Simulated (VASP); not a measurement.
OSZICAR of a VASP run on C (atoms displaced from the space group 194 structure):

OSZICAR:
```
       N       E                     dE             d eps       ncg     rms          rms(c)
DAV:   1     0.139537187228E+01    0.13954E+01   -0.38177E+03  7432   0.745E+02
DAV:   2    -0.938729301367E+01   -0.10783E+02   -0.10226E+02 11200   0.787E+01
DAV:   3    -0.947544466704E+01   -0.88152E-01   -0.86040E-01  7008   0.906E+00
DAV:   4    -0.947562160154E+01   -0.17693E-03   -0.17694E-03  7064   0.344E-01
DAV:   5    -0.947562200291E+01   -0.40138E-06   -0.40104E-06  6976   0.161E-02    0.126E+00
DAV:   6    -0.947327676139E+01    0.23452E-02   -0.43114E-03  6976   0.534E-01    0.714E-01
DAV:   7    -0.947336013831E+01   -0.83377E-04   -0.60742E-03  6976   0.643E-01    0.576E-02
DAV:   8    -0.947343356267E+01   -0.73424E-04   -0.78186E-05  6976   0.908E-02    0.668E-03
DAV:   9    -0.947343510588E+01   -0.15432E-05   -0.14983E-06  3832   0.115E-02    0.310E-03
DAV:  10    -0.947343510428E+01    0.15968E-08   -0.16262E-07  3488   0.439E-03
   1 F= -.94734351E+01 E0= -.94734118E+01  d E =-.698829E-04
```

Task: Which electronic solver shows in the log?

Result: It is blocked Davidson (ALGO = Normal, or the opening steps of other solvers). The INCAR had ALGO = Normal.

Task: Can the final energy be trusted as converged?

Result: The run converged. It stopped with EDIFF = 1E-6, NELM = 100 (PBE GGA, plane waves, VASP's PBE PAW potentials (set 64)).

The structure was generated: C was put into an ordered model structure, which need not be its known phase. The cell was not relaxed at this level, atoms are displaced from their ideal sites.
